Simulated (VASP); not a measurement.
A convergence study with VASP on Li$_{2}$O (antifluorite): a few settings are varied, all else stays as given below, so the limit is that of these other settings. The cell's lengths are 1 % over those of the tabulated start and one atom is moved, so it is off equilibrium.

```yaml
crystal:
  lattice:
    - [0.00000, 2.33310, 2.33310]
    - [2.33310, 0.00000, 2.33310]
    - [2.33310, 2.33310, 0.00000]
  atoms:
    - { symbol: Li, position: [0.25000, 0.25000, 0.25000] }
    - { symbol: Li, position: [0.75000, 0.75000, 0.75000] }
    - { symbol: O, position: [0.98701, 0.01299, 0.01299] }
```

Method: PBE GGA, VASP's PBE PAW potentials (set 64) (plane waves; VASP 6.6.1). The last row used: 700 eV cut-off, 7×7×7 Γ-centred mesh, Gaussian smearing of 0.050 eV, potentials Li_sv O.

| setting | E (eV/atom) | pressure (GPa) | largest force (eV/Å) | electronic steps |
|---|---|---|---|---|
| ALGO = Normal, EDIFF = 1E-2 | -4.7813 | 1.73 | 0.273 | 8 |
| ALGO = Normal, EDIFF = 1E-3 | -4.7811 | -2.54 | 0.275 | 10 |
| ALGO = Normal, EDIFF = 1E-4 | -4.7811 | -2.27 | 0.277 | 11 |
| ALGO = Normal, EDIFF = 1E-5 | -4.7811 | -2.30 | 0.277 | 12 |
| ALGO = Normal, EDIFF = 1E-6 | -4.7811 | -2.28 | 0.277 | 13 |
| ALGO = Normal, EDIFF = 1E-8 | -4.7811 | -2.27 | 0.277 | 15 |
| ALGO = Normal, EDIFF = 1E-9 | -4.7811 | -2.27 | 0.277 | 18 |
| ALGO = Fast, EDIFF = 1E-2 | -4.7807 | 4.30 | 0.286 | 8 |
| ALGO = Fast, EDIFF = 1E-3 | -4.7810 | -1.80 | 0.287 | 11 |
| ALGO = Fast, EDIFF = 1E-4 | -4.7811 | -2.14 | 0.282 | 13 |
| ALGO = Fast, EDIFF = 1E-5 | -4.7811 | -2.24 | 0.278 | 16 |
| ALGO = Fast, EDIFF = 1E-6 | -4.7811 | -2.31 | 0.277 | 19 |
| ALGO = Fast, EDIFF = 1E-7 | -4.7811 | -2.28 | 0.277 | 22 |
| ALGO = Fast, EDIFF = 1E-8 | -4.7811 | -2.27 | 0.277 | 26 |
| ALGO = Fast, EDIFF = 1E-9 | -4.7811 | -2.27 | 0.277 | 30 |
| ALGO = All, EDIFF = 1E-2 | -4.7808 | -2.10 | 0.284 | 10 |
| ALGO = All, EDIFF = 1E-3 | -4.7810 | -2.36 | 0.279 | 11 |
| ALGO = All, EDIFF = 1E-4 | -4.7811 | -2.31 | 0.277 | 13 |
| ALGO = All, EDIFF = 1E-5 | -4.7811 | -2.27 | 0.277 | 15 |
| ALGO = All, EDIFF = 1E-6 | -4.7811 | -2.26 | 0.277 | 18 |
| ALGO = All, EDIFF = 1E-7 | -4.7811 | -2.27 | 0.277 | 20 |
| ALGO = All, EDIFF = 1E-8 | -4.7811 | -2.27 | 0.277 | 25 |
| ALGO = All, EDIFF = 1E-9 | -4.7811 | -2.27 | 0.277 | 27 |

Left out are rungs that failed or repeat a setting and relaxations that didn't move; long series are thinned to 24 rows.

The compound is Li2O in the antifluorite structure. The cell was not relaxed at this level, it is distorted from the ideal structure.
